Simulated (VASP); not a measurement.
# KNaF2 (alpha-NaFeO2 type (invented)) (R-3m) in VASP: a series of runs

The runs below take KNaF2 (alpha-NaFeO2 type (invented)) through single point, relaxation of the atoms, with PBEsol, r2SCAN.

All numbers are computed with VASP 6.6.1; they aren't measurements. Logs are shortened: lines on timing, memory, paths and dates and some standing lists are left out, and cuts for length are marked.

### Step 1. The cell of the first run

It takes space group R-3m (No. 166, trigonal). Conventional cell: a = 3.498 Å, b = 3.498 Å, c = 17.496 Å, α = 90.00°, β = 90.00°, γ = 120.00°. Na (site symmetry -3m) has 6 F at 2.39 Å within 3.2 Å. Within 3.6 Å of K (site symmetry -3m) lie 6 F at 2.60 Å and 6 K at 3.50 Å and 6 Na at 3.55 Å. Within 3.3 Å of F (site symmetry 3m) lie 3 Na at 2.39 Å and 3 K at 2.60 Å and 3 F at 3.27 Å.

### Step 2. Single point, PBEsol (strain zz of +0.005, then relaxed in part)

INCAR reads:

```
ALGO = Normal
EDIFF = 1E-7
ENCUT = 520
GGA = PS
ISIF = 2
ISMEAR = 0
LASPH = T
LCHARG = T
LELF = T
LREAL = F
LVHAR = T
LWAVE = F
NBANDS = 23
NELM = 80
PREC = Accurate
SIGMA = 0.01
```

KPOINTS reads:

```
k-points
0
Gamma
  6 6 6
```

POSCAR reads:

```
KNaF2
1.0
    1.7492344520      1.0099209817      5.8319869681
   -1.7492344520      1.0099209817      5.8319869681
    0.0000000000     -2.0198419634      5.8319869681
Na K F
1 1 2
Direct
    1.0000000000      0.0000000000      0.0000000000
    0.5000000000      0.5000000000      0.5000000000
    0.2599239973      0.2599239973      0.2599239973
    0.7400760027      0.7400760027      0.7400760027
```

Potentials or basis: VASP PAW PBE potentials, release 64 (Na_pv, K_sv, F).

Launch:

```sh
$ cat potpaw_PBE.64/Na_pv/POTCAR potpaw_PBE.64/K_sv/POTCAR potpaw_PBE.64/F/POTCAR > POTCAR
$ mpirun -np 1 vasp_std > vasp.out
```

OUTCAR:

```text
EDIFF = 1E-7
   ENCUT = 520
   GGA = PS
   ISIF = 2
   ISMEAR = 0
   LASPH = T
   LREAL = F
   NELM = 80
   PREC = Accurate

 ion  position               nearest neighbor table
   1  0.000  0.000  0.000-
   2  0.500  0.500  0.500-   3 2.60   4 2.60   3 2.60   3 2.60   4 2.60   4 2.60
   3  0.260  0.260  0.260-   2 2.60   2 2.60   2 2.60
   4  0.740  0.740  0.740-   2 2.60   2 2.60   2 2.60

  LATTYP: Found a trigonal (rhomboedric) cell.
 ALAT       =     6.1718581929
 COS(alpha) =     0.8393450311

  Lattice vectors:

 A1 = (   1.7492344520,   1.0099209817,   5.8319869681)
 A2 = (  -1.7492344520,   1.0099209817,   5.8319869681)
 A3 = (   0.0000000000,  -2.0198419634,   5.8319869681)

Analysis of symmetry for initial positions (statically):
=====================================================================
 Subroutine PRICEL returns:
 Original cell was already a primitive cell.

 Routine SETGRP: Setting up the symmetry group for a
 trigonal (rhombohedral) supercell.

 Subroutine GETGRP returns: Found 12 space group operations
 (whereof 12 operations were pure point group operations)
 out of a pool of 12 trial point group operations.

The static configuration has the point symmetry D_3d.

Analysis of symmetry for dynamics (positions and initial velocities):
=====================================================================
 Subroutine PRICEL returns:
 Original cell was already a primitive cell.

 Routine SETGRP: Setting up the symmetry group for a
 trigonal (rhombohedral) supercell.

 Subroutine GETGRP returns: Found 12 space group operations
 (whereof 12 operations were pure point group operations)
 out of a pool of 12 trial point group operations.

The dynamic configuration has the point symmetry D_3d.

 Subroutine INISYM returns: Found 12 space group operations
 (whereof 12 operations are pure point group operations),
 and found     1 'primitive' translations

----------------------------------------------------------------------------------------

                                     Primitive cell

  volume of cell :      61.8163

  direct lattice vectors                    reciprocal lattice vectors
     1.749234452  1.009920982  5.831986968     0.285839328  0.165029413  0.057156049
    -1.749234452  1.009920982  5.831986968    -0.285839328  0.165029413  0.057156049
     0.000000000 -2.019841963  5.831986968     0.000000000 -0.330058826  0.057156049

  length of vectors
     6.171858193  6.171858193  6.171858193     0.334971107  0.334971107  0.334971107

  position of ions in fractional coordinates (direct lattice)
     0.000000000  0.000000000  0.000000000
     0.500000000  0.500000000  0.500000000
     0.259923997  0.259923997  0.259923997
     0.740076003  0.740076003  0.740076003

  ion indices of the primitive-cell ions
   primitive index   ion index
                 1           1
                 2           2
                 3           3
                 4           4

----------------------------------------------------------------------------------------

 KPOINTS: k-points

Automatic generation of k-mesh.
 Grid dimensions read from file:
 generate k-points for:    6    6    6

 Generating k-lattice:

  Cartesian coordinates                     Fractional coordinates (reciprocal lattice)
     0.047639888  0.027504902  0.009526008     0.166666667 -0.000000000 -0.000000000
    -0.047639888  0.027504902  0.009526008    -0.000000000  0.166666667 -0.000000000
     0.000000000 -0.055009804  0.009526008    -0.000000000 -0.000000000  0.166666667

  Length of vectors
     0.055828518  0.055828518  0.055828518

  Shift w.r.t. Gamma in fractional coordinates (k-lattice)
     0.000000000  0.000000000  0.000000000

 Subroutine IBZKPT returns following result:
 ===========================================

 Found     32 irreducible k-points:

 Following reciprocal coordinates:
            Coordinates               Weight
  0.000000  0.000000  0.000000      1.000000
  0.166667  0.000000  0.000000      6.000000
  0.333333 -0.000000  0.000000      6.000000
  0.500000  0.000000 -0.000000      3.000000
  0.166667  0.166667  0.000000      6.000000
  0.333333  0.166667  0.000000     12.000000
[... 16 lines left out ...]
  0.500000  0.500000  0.166667      6.000000
 -0.333333  0.500000  0.166667     12.000000
 [... further k-points ...]
   k-points           NKPTS =     32   k-points in BZ     NKDIM =     32   number of bands    NBANDS=     23
   number of dos      NEDOS =    301   number of ions     NIONS =      4
   total plane-waves  NPLWV = 110592
   dimension x,y,z NGX =    48 NGY =   48 NGZ =   48
   dimension x,y,z NGXF=    96 NGYF=   96 NGZF=   96
   ions per type =               1   1   2
   NGX,Y,Z   is equivalent  to a cutoff of  12.93, 12.93, 12.93 a.u.
   NGXF,Y,Z  is equivalent  to a cutoff of  25.86, 25.86, 25.86 a.u.
 SYSTEM =  unknown system
   PREC   = accura    normal or accurate (medium, high low for compatibility)
   ISTART =      0    job   : 0-new  1-cont  2-samecut
   ICHARG =      2    charge: 1-file 2-atom 10-const
   ISPIN  =      1    spin polarized calculation?
   LNONCOLLINEAR =      F non collinear calculations
   LSORBIT =      F    spin-orbit coupling
   LASPH  =      T    aspherical Exc in radial PAW
   ENCUT  =  520.0 eV  38.22 Ry    6.18 a.u.  11.48 11.48 11.48*2*pi/ulx,y,z
   NELM   =     80;   NELMIN=  2; NELMDL= -5     # of ELM steps
   EDIFF  = 0.1E-06   stopping-criterion for ELM
   LREAL  =      F    real-space projection
   EDIFFG = 0.1E-05   stopping-criterion for IOM
   NSW    =      0    number of steps for IOM
   IBRION =     -1    ionic relax: 0-MD 1-quasi-New 2-CG
   NFREE  =      0    steps in history (QN), initial steepest desc. (CG)
   ISIF   =      2    stress and relaxation
   ISYM   =      2    0-nonsym 1-usesym 2-fastsym
   POTIM  = 0.5000    time-step for ionic-motion
   TEBEG  =    0.0;   TEEND  =   0.0 temperature during run
   PSTRESS=    0.0 pullay stress
   NELECT =      30.0000    total number of electrons
   NUPDOWN=      -1.0000    fix difference up-down
   EMIN   =  10.00;   EMAX   =-10.00  energy-range for DOS
   EFERMI =   0.00;   METHOD = LEGACY
   ISMEAR =     0;   SIGMA  =   0.01  broadening in eV -4-tet -1-fermi 0-gaus
   EFERMI_NEDOS =   21; number of points for ismear=-14 and -15
   IALGO  =     38    algorithm
   IMIX   =      4    mixing-type and parameters
     AMIX     =   0.40;   BMIX     =  1.00
     AMIX_MAG =   1.60;   BMIX_MAG =  1.00
  volume/ion in A,a.u.               =      15.45       104.29
  Fermi-wavevector in a.u.,A,eV,Ry     =   1.286513  2.431157 22.519216  1.655116
  Thomas-Fermi vector in A             =   2.418583
   LORBIT       =      0    0 simple, 1 ext, 2 COOP (PROOUT), +10 PAW based schemes
   GGA     = PS    functional components
   LHFCALC =     F    Hartree Fock is set to
   AEXX    =    0.0000 exact exchange contribution
   IVDW    =     0    specifies the selected vdW correction
   LEPSILON=     F    determine dielectric tensor
   LRPA    =     F    only Hartree local field effects (RPA)
 non-spin polarized calculation
 Gauss-broadening in eV      SIGMA  =   0.01
  energy-cutoff  :      520.00
  volume of cell :       61.82
 maximum number of plane-waves:      1708
 NGX is ok and might be reduce to    48
   NGX = 23   NGY = 23   NGZ = 23

 number of electron      30.0000000 magnetization

 Free energy of the ion-electron system (eV)
  ---------------------------------------------------
  ext. energy  EPLUGINS =         0.00000000
  ---------------------------------------------------
  free energy    TOTEN  =       -17.15680901 eV

  energy without entropy =      -17.15680901  energy(sigma->0) =      -17.15680901

 E-fermi :  -2.3969     XC(G=0):  -9.0138

 val. band max:       -2.4902494120   @ k =   0.0000   0.0000   0.0000
 cond. band min:       3.5562121820   @ k =   0.0000   0.0000   0.0000
 fundamental gap:      6.0464615940
 Fermi energy:        -2.3968554012

 k-point     1 :       0.0000    0.0000    0.0000
  band No.  band energies     occupation
      1     -28.4665      2.00000
      2     -21.8819      2.00000
      3     -21.5072      2.00000
      4     -21.5072      2.00000
      5     -21.2785      2.00000
      6     -20.9518      2.00000
[... 15 lines left out ...]
     22      10.8787      0.00000
     23      11.7473      0.00000

 k-point     2 :       0.1667    0.0000    0.0000
  band No.  band energies     occupation
      1     -28.4336      2.00000
      2     -21.8316      2.00000
      3     -21.6485      2.00000
      4     -21.5110      2.00000
      5     -21.1436      2.00000
      6     -20.9856      2.00000
[... 15 lines left out ...]
     22      10.9251      0.00000
     23      11.9457      0.00000

 k-point     3 :       0.3333   -0.0000    0.0000
  band No.  band energies     occupation
      1     -28.3668      2.00000
      2     -21.8343      2.00000
      3     -21.6708      2.00000
      4     -21.5185      2.00000
      5     -21.1406      2.00000
      6     -20.9451      2.00000
[... 15 lines left out ...]
     22      11.2748      0.00000
     23      12.4328      0.00000

 k-point     4 :       0.5000    0.0000   -0.0000
  band No.  band energies     occupation
      1     -28.3328      2.00000
      2     -21.8835      2.00000
      3     -21.5803      2.00000
      4     -21.5223      2.00000
      5     -21.2398      2.00000
      6     -20.8781      2.00000
[... 15 lines left out ...]
     22      12.2657      0.00000
     23      12.7706      0.00000

 k-point     5 :       0.1667    0.1667    0.0000
  band No.  band energies     occupation
      1     -28.4336      2.00000
      2     -21.8272      2.00000
      3     -21.6521      2.00000
      4     -21.5110      2.00000
      5     -21.1548      2.00000
      6     -20.9749      2.00000
[... 434 lines left out ...]
 k-point    22 :      -0.1667    0.3333    0.1667
  band No.  band energies     occupation
      1     -28.3329      2.00000
      2     -21.8415      2.00000
      3     -21.6485      2.00000
      4     -21.5631      2.00000
      5     -21.1067      2.00000
      6     -20.9442      2.00000
[... 15 lines left out ...]
     22      11.7652      0.00000
     23      12.7439      0.00000

 k-point    23 :       0.5000    0.5000    0.1667
  band No.  band energies     occupation
      1     -28.3667      2.00000
      2     -21.8435      2.00000
      3     -21.6680      2.00000
      4     -21.5185      2.00000
      5     -21.1204      2.00000
      6     -20.9594      2.00000
[... 15 lines left out ...]
     22      11.2714      0.00000
     23      12.7807      0.00000

 k-point    24 :      -0.3333    0.5000    0.1667
  band No.  band energies     occupation
      1     -28.3328      2.00000
      2     -21.8443      2.00000
      3     -21.6492      2.00000
      4     -21.5627      2.00000
      5     -21.1013      2.00000
      6     -20.9467      2.00000
[... 15 lines left out ...]
     22      12.0561      0.00000
     23      12.6098      0.00000

 [... further k-points ...]

------------------------ aborting loop because EDIFF is reached ----------------------------------------

  FORCE on cell =-STRESS in cart. coord.  units (eV):
  Direction    XX          YY          ZZ          XY          YZ          ZX
  --------------------------------------------------------------------------------------
  -------------------------------------------------------------------------------------
  Total       -0.0414030     -0.0414030     -0.1123138      0.0000000      0.0000000      0.0000000
  in kB       -1.0730965     -1.0730965     -2.9109874      0.0000000      0.0000000      0.0000000
  external PRESSURE =      -1.6857268 kB  Pullay stress =       0.0000000 kB

 VOLUME and BASIS-vectors are now :
 -----------------------------------------------------------------------------
  energy-cutoff  :      520.00
  volume of cell :       61.82
      direct lattice vectors                 reciprocal lattice vectors
     1.749234452  1.009920982  5.831986968     0.285839328  0.165029413  0.057156049
    -1.749234452  1.009920982  5.831986968    -0.285839328  0.165029413  0.057156049
     0.000000000 -2.019841963  5.831986968     0.000000000 -0.330058826  0.057156049

 POSITION                                       TOTAL-FORCE (eV/Angst)
 -----------------------------------------------------------------------------------
      0.00000      0.00000      0.00000         0.000000     -0.000000      0.000000
      0.00000      0.00000      8.74798        -0.000000     -0.000000      0.000000
      0.00000      0.00000      4.54762         0.000000      0.000000      0.015516
      0.00000      0.00000     12.94834         0.000000     -0.000000     -0.015516
 -----------------------------------------------------------------------------------
    total drift:                                0.000000      0.000000     -0.000000

  FREE ENERGIE OF THE ION-ELECTRON SYSTEM (eV)
  ---------------------------------------------------
  free  energy   TOTEN  =       -17.1568090090 eV

  energy  without entropy=      -17.1568090090  energy(sigma->0) =      -17.15680901
```

It took 99 s on 1 thread of Intel Xeon Platinum 8259CL at 2.50GHz (Skylake/Cascade Lake), shared host; peak memory 0.32 GiB.

Results:

* Free energy: -17.1568 eV
* Pressure: -0.2 GPa
* Largest force: 0.016 eV/Å
* Band gap on the k mesh: 6.05 eV

Forces on the atoms (eV/Å):
```
Na   0.000  0.000  0.000
K    0.000  0.000  0.000
F    0.000  0.000  0.016
F    0.000  0.000 -0.016
```

Caveat: the cell differs from its parent crystal (strain zz of +0.005, then relaxed in part); the PAW data sets were made with another functional, which shifts forces and pressure a little.

### Step 3. Single point, r2SCAN

This run uses another cell than the first one, of 15.38 Å³/atom.

POSCAR reads:

```
KNaF2
1.0
    1.7492344520      1.0099209817      5.8029721076
   -1.7492344520      1.0099209817      5.8029721076
    0.0000000000     -2.0198419634      5.8029721076
Na K F
1 1 2
Direct
    1.0000000000      0.0000000000      0.0000000000
    0.5000000000      0.5000000000      0.5000000000
    0.2600061234      0.2600061234      0.2600061234
    0.7399938766      0.7399938766      0.7399938766
```

INCAR.step1 reads:

```
ALGO = Normal ; EDIFF = 1E-4
ENCUT = 520 ; GGA = PE
ISMEAR = 0 ; LASPH = True
LCHARG = False ; LREAL = False
LWAVE = True ; NBANDS = 23
NELM = 60 ; PREC = Accurate
SIGMA = 0.01
```

INCAR.step2 reads:

```
ALGO = Normal ; EDIFF = 1E-7
ENCUT = 520 ; ISIF = 2
ISMEAR = 0 ; ISTART = 1
LASPH = True ; LCHARG = True
LELF = True ; LMIXTAU = True
LREAL = False ; LVHAR = True
LWAVE = False ; METAGGA = R2SCAN
NBANDS = 23 ; NELM = 60
PREC = Accurate ; SIGMA = 0.01
```

KPOINTS reads:

```
k-points
0
Gamma
  9 9 9
```

Potentials or basis: VASP PAW PBE potentials, release 64 (Na_pv, K_sv, F).

Launch:

```sh
$ cat potpaw_PBE.64/Na_pv/POTCAR potpaw_PBE.64/K_sv/POTCAR potpaw_PBE.64/F/POTCAR > POTCAR
$ cp INCAR.step1 INCAR
$ mpirun -np 1 vasp_std > vasp.out
$ cp INCAR.step2 INCAR
$ mpirun -np 1 vasp_std > vasp.out
```

Wall time 18 min (1 thread of Intel Xeon Platinum 8259CL at 2.50GHz (Skylake/Cascade Lake), shared host); peak memory 0.43 GiB.

It converged, with:

```
Free energy            : -27.4079 eV
Pressure               : -0.4 GPa
Largest force          : 0.137 eV/Å
Band gap on the k mesh : 6.97 eV
```

Forces on the atoms (eV/Å):
```
Na   0.000  0.000  0.000
K    0.000  0.000  0.000
F    0.000  0.000  0.137
F    0.000  0.000 -0.137
```

Stress tensor (GPa, compression positive):
```
-0.59  0.00  0.00
 0.00 -0.59  0.00
 0.00  0.00 -0.11
```

Levels at points of the mesh, in eV from the valence-band top:
| k point | band 13 | band 14 | band 15 | band 16 | band 17 | band 18 |
| --- | --- | --- | --- | --- | --- | --- |
| (0.00, 0.00, 0.00) | -0.05 | -0.05 | 0.00 | 6.97 | 10.06 | 11.34 |

Caveat: the PAW data sets were made with another functional, which shifts forces and pressure a little; an odd mesh through Γ misses points on the zone boundary, where band edges can lie.

### Step 4. Relaxation of the atoms, PBEsol (strain zz of +0.005)

INCAR reads:

```
SYSTEM = KNaF2
PREC = Accurate ; ENCUT = 520
EDIFF = 1E-6 ; ISMEAR = 0
SIGMA = 0.01 ; LREAL = .False.
LASPH = .True. ; NELM = 80
ALGO = Normal ; ISIF = 2
LWAVE = .False. ; LCHARG = .False.
GGA = PS ; IBRION = 2
NSW = 50 ; EDIFFG = -0.002
```

KPOINTS reads:

```
Automatic mesh
0
Gamma
  6 6 6
  0 0 0
```

POSCAR reads:

```
KNaF2
1.0
    1.7492344520      1.0099209817      5.8319869681
   -1.7492344520      1.0099209817      5.8319869681
    0.0000000000     -2.0198419634      5.8319869681
Na K F
1 1 2
Direct
    1.0000000000      0.0000000000      0.0000000000
    0.5000000000      0.5000000000      0.5000000000
    0.2600061234      0.2600061234      0.2600061234
    0.7399938766      0.7399938766      0.7399938766
```

Launch:

```sh
$ cat potpaw_PBE.64/Na_pv/POTCAR potpaw_PBE.64/K_sv/POTCAR potpaw_PBE.64/F/POTCAR > POTCAR
$ mpirun -np 1 vasp_std > vasp.out
```

It took 2.3 min on 1 thread of Intel Xeon Platinum 8259CL at 2.50GHz (Skylake/Cascade Lake), shared host; peak memory 0.34 GiB.

The run converged. Its results:

```yaml
Free_energy: -17.1569 eV
Energy_gained_by_relaxing: 0.0 meV/atom
Ionic_steps: 3
Pressure_after_relaxing: -0.2 GPa
Band_gap_on_the_k_mesh: 6.04 eV
```

Stress tensor (GPa, compression positive):
```
-0.12  0.00  0.00
 0.00 -0.12  0.00
 0.00  0.00 -0.32
```

Final structure:
```
CELL_PARAMETERS angstrom
1.74923 1.00992 5.83199
-1.74923 1.00992 5.83199
0.00000 -2.01984 5.83199
ATOMIC_POSITIONS crystal
Na 0.00000 0.00000 0.00000
K 0.50000 0.50000 0.50000
F 0.26009 0.26009 0.26009
F 0.73991 0.73991 0.73991
```

Levels at points of the mesh, in eV from the valence-band top:
```csv
k point,band 12,band 13,band 14,band 15,band 16,band 17,band 18,band 19
"(0.00, 0.00, 0.00)",-0.35,-0.04,-0.04,0.00,6.04,9.20,10.42,11.41
"(0.50, 0.00, 0.00)",-0.56,-0.47,-0.15,-0.14,8.55,10.11,10.83,11.81
"(0.50, 0.50, 0.00)",-0.40,-0.34,-0.28,-0.21,8.44,10.69,10.85,11.43
"(0.50, 0.50, 0.50)",-0.20,-0.20,-0.19,-0.19,7.50,7.81,9.78,11.46
```

Caveat: the cell differs from its parent crystal (strain zz of +0.005); the PAW data sets were made with another functional, which shifts forces and pressure a little.

### Step 5. Summary

| task | level | cell | k mesh | gap on the mesh (eV) | pressure (GPa) | largest force (eV/Å) |
| --- | --- | --- | --- | --- | --- | --- |
| single point | PBEsol | a = 6.172 Å, angles 32.9°, 4 atoms | 6 × 6 × 6 | 6.05 | -0.2 | 0.02 |
| single point | r2SCAN | a = 6.144 Å, angles 33.1°, 4 atoms | 9 × 9 × 9 | 6.97 | -0.4 | 0.14 |
| relaxation of the atoms | PBEsol | atoms relaxed from a = 6.172 Å, angles 32.9°, 4 atoms | 6 × 6 × 6 | 6.04 | -0.2 | - |

Alike in all rows: potentials or basis VASP PAW PBE potentials, release 64 (Na_pv, K_sv, F); no spin polarisation; cutoff (eV) 520; smearing gaussian 0.01 eV.

Caveats: the PAW data sets were made with another functional, which shifts forces and pressure a little; an odd mesh through Γ misses points on the zone boundary, where band edges can lie (at least some runs).

Absolute energies hang on the potentials; compare differences alone.
